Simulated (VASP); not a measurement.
Calculation: PBEsol GGA with spin-orbit coupling, VASP's PBE PAW potentials (set 64) (plane waves; VASP 6.6.1).

A VASP calculation is set up with these files.

**INCAR**
```
# general
SYSTEM         =  LaSi2Rh3
PREC           =  Accurate
ENCUT          =  300   # plane-wave cut-off (eV)
LREAL          =  .False.
LASPH          =  .True.   # aspherical one-centre terms

# electronic loop
EDIFF          =  1E-6   # SCF stop (eV)
NELM           =  100   # most electronic steps
ALGO           =  Normal
LMAXMIX        =  6

# smearing
ISMEAR         =  -1   # Fermi-Dirac
SIGMA          =  0.1   # width (eV)

# functional
GGA            =  PS
GGA_COMPAT     =  .False.

# spin
MAGMOM         =  18*0.0
LSORBIT        =  .True.
LNONCOLLINEAR  =  .True.

# ions
ISIF           =  2

# output
LWAVE          =  .False.
LCHARG         =  .False.
LORBIT         =  11   # lm-projected
```

**POSCAR**
```
LaSi2Rh3
1.0
  5.6201100000   0.0000000000   0.0000000000
 -2.8100550000   4.8671580000   0.0000000000
  0.0000000000   0.0000000000   3.6453000000
La Si Rh
1 2 3
Direct
 -0.0017740000   0.0006410000   0.0036130000
  0.6598810000   0.3307060000   0.0089280000
  0.3346420000   0.6692310000   0.0034390000
  0.5060990000   0.0000920000   0.5003950000
  0.4995650000   0.5015920000   0.4902840000
  0.0015870000   0.4977380000   0.4933410000
```

### KPOINTS
```
Automatic mesh
0
Gamma
  4 4 6
```

POTCAR, in this order: La Si Rh_pv (PBE.64 set). Program: vasp_ncl.

The run wrote:

### OUTCAR
```
 ion  position               nearest neighbor table
   1  0.998  0.001  0.004-   2 3.22   3 3.23   3 3.25   2 3.25   3 3.25   2 3.26   4 3.30   6 3.31
                             4 3.32   5 3.32   5 3.33   6 3.35   6 3.35   5 3.37   5 3.38   4 3.38
   2  0.660  0.331  0.009-   5 2.38   4 2.41   6 2.43   4 2.46   5 2.48   6 2.51   1 3.22   1 3.25
                             1 3.26
   3  0.335  0.669  0.003-   5 2.40   6 2.41   4 2.42   4 2.44   6 2.47   5 2.47   1 3.23   1 3.25
                             1 3.25
   4  0.506  0.000  0.500-   2 2.41   3 2.42   3 2.44   2 2.46   5 2.78   6 2.79   6 2.83   5 2.84
                             1 3.30   1 3.32   1 3.38   1 3.39
   5  0.500  0.502  0.490-   2 2.38   3 2.40   3 2.47   2 2.48   4 2.78   6 2.79   6 2.83   4 2.84
                             1 3.32   1 3.33   1 3.37   1 3.38
   6  0.002  0.498  0.493-   3 2.41   2 2.43   3 2.47   2 2.51   5 2.79   4 2.79   4 2.83   5 2.83
                             1 3.31   1 3.35   1 3.35   1 3.39
  LATTYP: Found a hexagonal cell.
 ALAT       =     5.6201100000
 C/A-ratio  =     0.6486171979
 Subroutine PRICEL returns:
 Original cell was already a primitive cell.
 Subroutine GETGRP returns: Found  1 space group operations
The static configuration has the point symmetry C_1 .
The dynamic configuration has the point symmetry C_1 .
The overall configuration has the point symmetry C_1 .
 Subroutine INISYM returns: Found  1 space group operations
 Subroutine IBZKPT returns following result:
 Found     96 irreducible k-points:

 Following reciprocal coordinates:
            Coordinates               Weight
  0.000000  0.000000  0.000000      1.000000
  0.250000 -0.000000  0.000000      1.000000
 -0.250000  0.000000  0.000000      1.000000
  0.000000  0.250000  0.000000      1.000000
  0.000000 -0.250000  0.000000      1.000000
 -0.250000  0.250000  0.000000      1.000000
  0.250000 -0.250000  0.000000      1.000000
  0.500000 -0.000000  0.000000      1.000000
  0.000000  0.500000  0.000000      1.000000
  0.500000  0.500000  0.000000      1.000000
  0.250000  0.250000  0.000000      1.000000
 -0.250000 -0.250000  0.000000      1.000000
...
```

### OSZICAR
```
       N       E                     dE             d eps       ncg     rms          rms(c)
DAV:   1     0.681864346218E+03    0.68186E+03   -0.23140E+04 18256   0.157E+03
DAV:   2     0.623135060885E+02   -0.61955E+03   -0.58678E+03 15516   0.490E+02
DAV:   3    -0.318709060300E+02   -0.94184E+02   -0.86371E+02 18712   0.169E+02
DAV:   4    -0.483957373103E+02   -0.16525E+02   -0.15114E+02 26296   0.645E+01
DAV:   5    -0.505990522230E+02   -0.22033E+01   -0.20300E+01 27256   0.197E+01    0.214E+01
DAV:   6    -0.496959162038E+02    0.90314E+00   -0.43028E+01 21848   0.378E+01    0.911E+00
DAV:   7    -0.483003751345E+02    0.13955E+01   -0.11279E+01 23240   0.232E+01    0.556E+00
DAV:   8    -0.483133191397E+02   -0.12944E-01   -0.15983E+00 24808   0.727E+00    0.217E+00
DAV:   9    -0.482627351030E+02    0.50584E-01   -0.25415E-01 24080   0.425E+00    0.802E-01
DAV:  10    -0.482593301309E+02    0.34050E-02   -0.40791E-02 22184   0.185E+00    0.410E-01
DAV:  11    -0.482588413875E+02    0.48874E-03   -0.52750E-03 23864   0.819E-01    0.241E-01
DAV:  12    -0.482588319996E+02    0.93880E-05   -0.95074E-04 24136   0.268E-01    0.106E-01
DAV:  13    -0.482588509929E+02   -0.18993E-04   -0.18981E-04 26336   0.123E-01    0.235E-02
DAV:  14    -0.482588508296E+02    0.16323E-06   -0.40429E-05 23176   0.627E-02    0.118E-02
DAV:  15    -0.482588501365E+02    0.69312E-06   -0.15417E-05 24320   0.378E-02    0.626E-03
DAV:  16    -0.482588496005E+02    0.53600E-06   -0.75325E-06 21552   0.178E-02
   1 F= -.48258850E+02 E0= -.48210696E+02  d E =-.963073E-01  mag=     0.0000     0.0000     0.0000
```

OUTCAR:
```
------------------------ aborting loop because EDIFF is reached ----------------------------------------
  FORCE on cell =-STRESS in cart. coord.  units (eV):
  Direction    XX          YY          ZZ          XY          YZ          ZX
  --------------------------------------------------------------------------------------
  Total       -2.4363416     -2.6316766     -0.9016650      0.0608963     -0.0280195     -0.0440707
  in kB      -39.1467064    -42.2853138    -14.4877934      0.9784711     -0.4502119     -0.7081194
  external PRESSURE =     -31.9732712 kB  Pullay stress =       0.0000000 kB
  volume of cell :       99.71
      direct lattice vectors                 reciprocal lattice vectors
     5.620110000  0.000000000  0.000000000     0.177932460  0.102729355  0.000000000
    -2.810055000  4.867158000  0.000000000     0.000000000  0.205458709  0.000000000
     0.000000000  0.000000000  3.645300000     0.000000000  0.000000000  0.274325844
 POSITION                                       TOTAL-FORCE (eV/Angst)
 -----------------------------------------------------------------------------------
      5.60834      0.00312      0.01317         0.015436     -0.020686     -0.076723
      2.77930      1.60960      0.03255         0.212667      0.104583     -0.643100
      0.00015      3.25725      0.01254        -0.072696     -0.068417     -0.351578
      2.84407      0.00045      1.82409        -0.256470      0.016934      0.263480
      1.39811      2.44133      1.78723         0.250748     -0.161964      0.460380
     -1.38975      2.42257      1.79838        -0.149684      0.129549      0.347539
 -----------------------------------------------------------------------------------
    total drift:                               -0.000007     -0.000040      0.000076
  FREE ENERGIE OF THE ION-ELECTRON SYSTEM (eV)
  ---------------------------------------------------
  free  energy   TOTEN  =       -48.2588496005 eV

  energy  without entropy=      -48.1625423380  energy(sigma->0) =      -48.21069597

 total charge

# of ion       s       p       d       f       tot
--------------------------------------------------
    1        2.050   5.632   0.690   0.157   8.528
    2        0.753   0.877   0.000   0.000   1.630
    3        0.753   0.881   0.000   0.000   1.633
    4        0.389   6.310   7.254   0.000  13.952
    5        0.388   6.308   7.254   0.000  13.950
    6        0.383   6.299   7.245   0.000  13.927
--------------------------------------------------
tot          4.715  26.307  22.442   0.157  53.621

 magnetization (x)

# of ion       s       p       d       f       tot
--------------------------------------------------
    1        0.000  -0.000  -0.000   0.000   0.000
    2       -0.000  -0.000   0.000   0.000  -0.000
    3       -0.000  -0.000   0.000   0.000  -0.000
    4       -0.000   0.000  -0.000   0.000  -0.000
    5       -0.000  -0.000  -0.000   0.000  -0.000
    6       -0.000   0.000  -0.000   0.000  -0.000
--------------------------------------------------
tot          0.000  -0.000  -0.000   0.000   0.000

 magnetization (y)

# of ion       s       p       d       f       tot
--------------------------------------------------
    1        0.000  -0.000  -0.000   0.000   0.000
    2        0.000   0.000   0.000   0.000   0.000
    3       -0.000   0.000   0.000   0.000   0.000
    4        0.000   0.000   0.000   0.000   0.000
    5        0.000   0.000   0.000   0.000   0.000
    6        0.000   0.000   0.000   0.000   0.000
--------------------------------------------------
tot          0.000   0.000   0.000   0.000   0.000

 magnetization (z)

# of ion       s       p       d       f       tot
--------------------------------------------------
    1        0.000  -0.000   0.000   0.000   0.000
    2        0.000   0.000   0.000   0.000   0.000
    3       -0.000   0.000   0.000   0.000  -0.000
    4        0.000   0.000  -0.000   0.000   0.000
    5        0.000   0.000   0.000   0.000   0.000
    6       -0.000   0.000  -0.000   0.000  -0.000
--------------------------------------------------
tot          0.000   0.000  -0.000   0.000   0.000

 Ion:    1  E_soc:     -0.5964648

 Ion:    2  E_soc:     -0.0005861

 Ion:    3  E_soc:     -0.0005866

 Ion:    4  E_soc:     -0.2965808

 Ion:    5  E_soc:     -0.2966431

 Ion:    6  E_soc:     -0.2971255
```
(Selected blocks of OUTCAR.)

At this cut-off the stress carries a Pulay error, which pulls relaxed volumes low.

The structure comes from a computed database's LaSi2Rh3 entry; how it stands against other phases isn't given here. The cell was not relaxed at this level, atoms are displaced from their ideal sites. The k-mesh is coarse (spacing up to 0.32 per Å, 2π included), so the numbers may not be converged in it. The run is one of a series of settings (GGA_COMPAT = .FALSE., LNONCOLLINEAR = .TRUE., LSORBIT = .TRUE., MAGMOM = 0.0 0.0 0.0 0.0 0.0 0.0 0.0 0.0 0.0 0.0 0.0 0.0 0.0 0.0 0.0 0.0 0.0 0.0, program vasp_ncl against the base run), some of them coarse on purpose.
